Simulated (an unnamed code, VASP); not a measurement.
## Cross-check of PtS2 between VASP and the unnamed code

Aim: how closely do two programs agree when they are given the same cell, functional and k mesh? The cell is generated by rule, not measured, and may not be a known phase. The cell is taken from a series of runs on this material, whose earlier steps may have relaxed or scaled it; both programs get it as it stands.

Program: the unnamed code. Level of theory: plane waves, with VASP 6.6.1 beside it; relaxation of cell and atoms at PBE. Results are calculated unless marked as measured.

The structure was built from a prototype and need not be the compound's stable phase.

### Step 1. Starting point

It takes space group P4_2/m (No. 84, tetragonal). The conventional cell has a = 5.449 Å, b = 5.449 Å, c = 3.800 Å, α = 90.00°, β = 90.00°, γ = 90.00°. Pt has 6 S at 2.41 to 2.42 Å nearest. S has 3 Pt at 2.41 to 2.42 Å nearest. Farther neighbours and most contacts between anions are not listed.

### Step 2. VASP: relaxation of cell and atoms, PBE

The relaxed volume is the usual yardstick between codes: its relative difference is about their pressure difference at one cell divided by the bulk modulus.

Lines of VASP's logs that name or quote its potential files are left out.

The input, INCAR:

```
SYSTEM = PtS2
PREC = Accurate
ENCUT = 500
EDIFF = 1E-07
NELM = 120
ISMEAR = 1
SIGMA = 0.15
LREAL = .FALSE.
ALGO = Normal
GGA = PE
NBANDS = 28
LASPH = .TRUE.
LORBIT = 11
LWAVE = .FALSE.
LCHARG = .FALSE.
ISIF = 3
IBRION = 2
NSW = 80
EDIFFG = -0.005
GGA_COMPAT = .FALSE.
NELMIN = 4
KPAR = 2
```

The input, POSCAR:

```
PtS2
1.0
    5.4490880000      0.0000000000      0.0000000000
    0.0000000000      5.4490880000      0.0000000000
    0.0000000000      0.0000000000      3.8001870000
Pt S
2 4
Direct
    0.0000000000      0.5000000000      0.0000000000
    0.5000000000      0.0000000000      0.5000001316
    0.3475108128      0.7754101237      0.0000000000
    0.6524891872      0.2245898763      0.0000000000
    0.7754101237      0.6524891872      0.5000001316
    0.2245898763      0.3475108128      0.5000001316
```

The input, KPOINTS:

```
Automatic mesh
0
Gamma
6 6 8
0 0 0
```

Potentials, in the order of the species: Pt and S (PBE family, release 64).

Run with:

```sh
$ mpirun -np 2 vasp_std
```

Numbers of over 12 decimals in the logs are rounded to 6 here.

The program printed:

```text
[banner, memory and clock lines left out]
running    2 mpi-ranks, on    1 nodes
 distrk:  each k-point on    1 cores,    2 groups
 distr:  one band on    1 cores,    1 groups

 POSCAR found type information on POSCAR PtS
 POSCAR found :  2 types and       6 ions
 LDA part: xc-table for (Slater+PW92), standard interpolation
 POSCAR, INCAR and KPOINTS ok, starting setup
 FFT: planning ... GRIDC
 FFT: planning ... GRID_SOFT
 FFT: planning ... GRID
 WAVECAR not read
 entering main loop
       N       E                     dE             d eps       ncg     rms          rms(c)
DAV:   1     0.256996456647E+03    0.25700E+03   -0.20422E+04  3080   0.138E+03
DAV:   2    -0.155696441809E+02   -0.27257E+03   -0.26483E+03  3800   0.269E+02
DAV:   3    -0.319337237357E+02   -0.16364E+02   -0.15987E+02  3640   0.663E+01
DAV:   4    -0.323236929534E+02   -0.38997E+00   -0.38886E+00  3860   0.112E+01
DAV:   5    -0.323320636306E+02   -0.83707E-02   -0.83670E-02  3708   0.162E+00    0.245E+01
DAV:   6    -0.299385189171E+02    0.23935E+01   -0.22699E+01  3308   0.366E+01    0.210E+01
DAV:   7    -0.290384251898E+02    0.90009E+00   -0.46302E+00  3236   0.171E+01    0.874E+00
DAV:   8    -0.290146808986E+02    0.23744E-01   -0.40483E-01  3500   0.311E+00    0.277E+00
DAV:   9    -0.290035593120E+02    0.11122E-01   -0.39350E-02  3472   0.155E+00    0.680E-01
DAV:  10    -0.290033360059E+02    0.22331E-03   -0.50424E-03  3432   0.403E-01    0.303E-01
DAV:  11    -0.290033034905E+02    0.32515E-04   -0.91427E-04  3552   0.179E-01    0.641E-02
DAV:  12    -0.290033075949E+02   -0.41043E-05   -0.13206E-04  3416   0.827E-02    0.312E-02
DAV:  13    -0.290033103388E+02   -0.27440E-05   -0.63789E-06  3488   0.185E-02    0.139E-02
DAV:  14    -0.290033108251E+02   -0.48630E-06   -0.23099E-06  3432   0.895E-03    0.435E-03
DAV:  15    -0.290033103890E+02    0.43612E-06   -0.28300E-07  2852   0.283E-03    0.314E-03
DAV:  16    -0.290033103621E+02    0.26938E-07   -0.38228E-08  1724   0.109E-03
   1 F= -.29003310E+02 E0= -.29004037E+02  d E =-.290033E+02
 curvature:   0.00 expect dE= 0.000E+00 dE for cont linesearch  0.000E+00
 trial: gam= 0.00000 g(F)=  0.195E-04 g(S)=  0.132E-02 ort = 0.000E+00 (trialstep = 0.100E+01)
 search vector abs. value=  0.134E-02
 bond charge predicted
       N       E                     dE             d eps       ncg     rms          rms(c)
DAV:   1    -0.290122989581E+02   -0.89886E-02   -0.18449E-01  3360   0.295E+00    0.657E-01
DAV:   2    -0.290055518484E+02    0.67471E-02   -0.43311E-02  3268   0.167E+00    0.524E-01
DAV:   3    -0.290035745785E+02    0.19773E-02   -0.45538E-03  3200   0.549E-01    0.184E-01
DAV:   4    -0.290031985311E+02    0.37605E-03   -0.20506E-03  3284   0.194E-01    0.788E-02
DAV:   5    -0.290032022674E+02   -0.37363E-05   -0.93537E-05  3456   0.692E-02    0.570E-02
DAV:   6    -0.290032129968E+02   -0.10729E-04   -0.20811E-05  3328   0.300E-02    0.102E-02
DAV:   7    -0.290032141327E+02   -0.11359E-05   -0.12812E-06  3648   0.801E-03    0.460E-03
DAV:   8    -0.290032139572E+02    0.17548E-06   -0.49671E-07  2776   0.427E-03    0.138E-03
DAV:   9    -0.290032137699E+02    0.18729E-06   -0.95645E-08  1668   0.182E-03    0.781E-04
DAV:  10    -0.290032138226E+02   -0.52682E-07   -0.19925E-08  1604   0.872E-04
   2 F= -.29003214E+02 E0= -.29003983E+02  d E =0.965395E-04
 trial-energy change:    0.000097  1 .order    0.000123   -0.001338    0.001585
 step:   0.4715(harm=  0.4578)  dis= 0.00016  next Energy=   -29.003629 (dE=-0.318E-03)
 bond charge predicted
       N       E                     dE             d eps       ncg     rms          rms(c)
DAV:   1    -0.290061929131E+02   -0.29791E-02   -0.51561E-02  3360   0.156E+00    0.347E-01
DAV:   2    -0.290043204562E+02    0.18725E-02   -0.12257E-02  3264   0.888E-01    0.283E-01
DAV:   3    -0.290037499775E+02    0.57048E-03   -0.13041E-03  3184   0.293E-01    0.102E-01
DAV:   4    -0.290036377193E+02    0.11226E-03   -0.58296E-04  3260   0.103E-01    0.420E-02
DAV:   5    -0.290036340150E+02    0.37043E-05   -0.28698E-05  3416   0.384E-02    0.305E-02
DAV:   6    -0.290036297912E+02    0.42237E-05   -0.66188E-06  3328   0.174E-02    0.557E-03
DAV:   7    -0.290036294062E+02    0.38499E-06   -0.36769E-07  2960   0.432E-03    0.247E-03
DAV:   8    -0.290036293585E+02    0.47678E-07   -0.16361E-07  1768   0.243E-03
   3 F= -.29003629E+02 E0= -.29004376E+02  d E =-.318996E-03
 curvature:  -0.23 expect dE=-0.135E-05 dE for cont linesearch -0.264E-06
 trial: gam= 0.00000 g(F)=  0.254E-05 g(S)=  0.337E-05 ort =-0.393E-04 (trialstep = 0.894E+00)
 search vector abs. value=  0.591E-05
 reached required accuracy - stopping structural energy minimisation
```

OUTCAR, selected parts (step 2):

```text
ion  position               nearest neighbor table
   1  0.000  0.500  0.000-   5 2.41   6 2.41   5 2.41   6 2.41   3 2.42   4 2.42
   2  0.500  0.000  0.500-   3 2.41   4 2.41   3 2.41   4 2.41   5 2.42   6 2.42
   3  0.348  0.775  0.000-   2 2.41   2 2.41   1 2.42
   4  0.652  0.225  0.000-   2 2.41   2 2.41   1 2.42
   5  0.775  0.652  0.500-   1 2.41   1 2.41   2 2.42
   6  0.225  0.348  0.500-   1 2.41   1 2.41   2 2.42

  LATTYP: Found a simple tetragonal cell.
 ALAT       =     5.4490880000
 C/A-ratio  =     0.6973987207

 Subroutine GETGRP returns: Found  8 space group operations
 (whereof  4 operations were pure point group operations)

The static configuration has the point symmetry C_2h.
 The point group associated with its full space group is C_4h.

 Found     55 irreducible k-points:

   k-points           NKPTS =     55   k-points in BZ     NKDIM =     55   number of bands    NBANDS=     28

   dimension x,y,z NGX =    40 NGY =   40 NGZ =   28
   dimension x,y,z NGXF=    80 NGYF=   80 NGZF=   56

   ENCUT  =  500.0 eV  36.75 Ry    6.06 a.u.   9.93  9.93  6.93*2*pi/ulx,y,z

   NELECT =      44.0000    total number of electrons

 k-points in reciprocal lattice and weights: Automatic mesh
   0.00000000  0.00000000  0.00000000       0.003
   0.16666667  0.00000000  0.00000000       0.014
   0.33333333  0.00000000  0.00000000       0.014
   0.50000000  0.00000000  0.00000000       0.007
   0.16666667  0.16666667  0.00000000       0.014
   0.33333333  0.16666667  0.00000000       0.014
  -0.33333333  0.16666667  0.00000000       0.014
   0.50000000  0.16666667  0.00000000       0.014
   0.33333333  0.33333333  0.00000000       0.014
[...]
0.50000000  0.33333333  0.50000000       0.014
   0.50000000  0.50000000  0.50000000       0.003

 average (electrostatic) potential at core
       1 -68.7995       2 -68.7995       3 -85.8088       4 -85.8088       5 -85.8088
       6 -85.8088

 E-fermi :   6.2082

 k-point     1 :       0.0000    0.0000    0.0000
  band No.  band energies     occupation
    ...
     18       4.4004      2.00000
     19       5.0656      2.00000
     20       5.1948      2.00000
     21       6.0837      1.99466
     22       6.0837      1.99466
     23       6.6262     -0.00059
     24       8.6785     -0.00000
     25       8.6785     -0.00000
     26       8.9883     -0.00000
     27      10.6685      0.00000
    ...

 k-point     2 :       0.1667    0.0000    0.0000
  band No.  band energies     occupation
    ...
     17       3.4539      2.00000
     18       4.4321      2.00000
     19       5.0096      2.00000
     20       5.2124      2.00000
     21       5.7020      2.00002
     22       6.2556      0.49365
     23       6.6708     -0.00012
     24       8.5000     -0.00000
     25       8.6152     -0.00000
     26       9.0493     -0.00000
    ...

 k-point     3 :       0.3333    0.0000    0.0000
  band No.  band energies     occupation
    ...
     18       4.6568      2.00000
     19       4.7474      2.00000
     20       5.0762      2.00000
     21       5.2226      2.00000
     22       6.0332      2.06979
     23       7.4106     -0.00000
     24       8.2766     -0.00000
     25       8.4548     -0.00000
     26       8.9244     -0.00000
     27      10.8206      0.00000
    ...

  Total       -0.0034759     -0.0034759      0.0198699      0.0000003      0.0000000      0.0000000
  in kB       -0.0494827     -0.0494827      0.2828675      0.0000044      0.0000000      0.0000000
  external PRESSURE =       0.0613007 kB  Pullay stress =       0.0000000 kB

  energy-cutoff  :      500.00
  volume of cell :      112.54
      direct lattice vectors                 reciprocal lattice vectors
     5.445071211 -0.000000006  0.000000000     0.183652327 -0.000000000  0.000000000
     0.000000006  5.445071211  0.000000000     0.000000000  0.183652327  0.000000000
     0.000000000  0.000000000  3.795903907     0.000000000  0.000000000  0.263441864

 POSITION                                       TOTAL-FORCE (eV/Angst)
 -----------------------------------------------------------------------------------
      0.00000      2.72254      0.00000        -0.000000      0.000000      0.000000
      2.72254     -0.00000      1.89795        -0.000000      0.000000      0.000000
      1.89238      4.22232      0.00000         0.001384     -0.003351      0.000000
      3.55269      1.22275      0.00000        -0.001384      0.003351      0.000000
      4.22232      3.55269      1.89795        -0.003351     -0.001384      0.000000
      1.22275      1.89238      1.89795         0.003351      0.001384      0.000000
 -----------------------------------------------------------------------------------
    total drift:                               -0.000000      0.000000     -0.000589

  FREE ENERGIE OF THE ION-ELECTRON SYSTEM (eV)
  ---------------------------------------------------
  free  energy   TOTEN  =       -29.0036293585 eV

  energy  without entropy=      -29.0058698159  energy(sigma->0) =      -29.00437618

 reached required accuracy - stopping structural energy minimisation

 total charge
# of ion       s       p       d       tot
------------------------------------------
    1        0.655   0.697   7.970   9.323
    2        0.655   0.697   7.970   9.323
    3        1.366   2.248   0.000   3.614
    4        1.366   2.248   0.000   3.614
    5        1.366   2.248   0.000   3.614
    6        1.366   2.248   0.000   3.614
--------------------------------------------------
tot          6.774  10.388  15.940  33.102

[... 3 further parts left out ...]
```

CONTCAR:

```
PtS2
   1.00000000000000
     5.4450712114351392   -0.0000000060340900    0.0000000000000000
     0.0000000060340901    5.4450712114351392    0.0000000000000000
     0.0000000000000000    0.0000000000000000    3.7959039070519616
  Pt              S
     2     4
Direct
     0.0000000000000000    0.5000000000000000    0.0000000000000000
     0.5000000000000000    0.0000000000000000    0.5000001315999967
     0.3475404926967715    0.7754396818954195    0.0000000000000000
     0.6524595073032285    0.2245603181045806    0.0000000000000000
     0.7754396818954195    0.6524595073032285    0.5000001315999967
     0.2245603181045806    0.3475404926967715    0.5000001315999967
```

The run keeps the 8 symmetry operations of its start, so it cannot find a distortion of lower symmetry.

(Continued in part 2 of 3.)

[Lines on the potential files, build, host, timing and source positions are cut from VASP's logs without a mark.]

[Logs are printed without paths, hosts, clocks, repeated set-up lines and the standing remarks that a program may print on its own settings, such as how far it seeks lower states.]

[Hosts, paths, dates, database ids (printed as entryN), source tags and the programs' standing remarks are cut or masked in the printed files.]
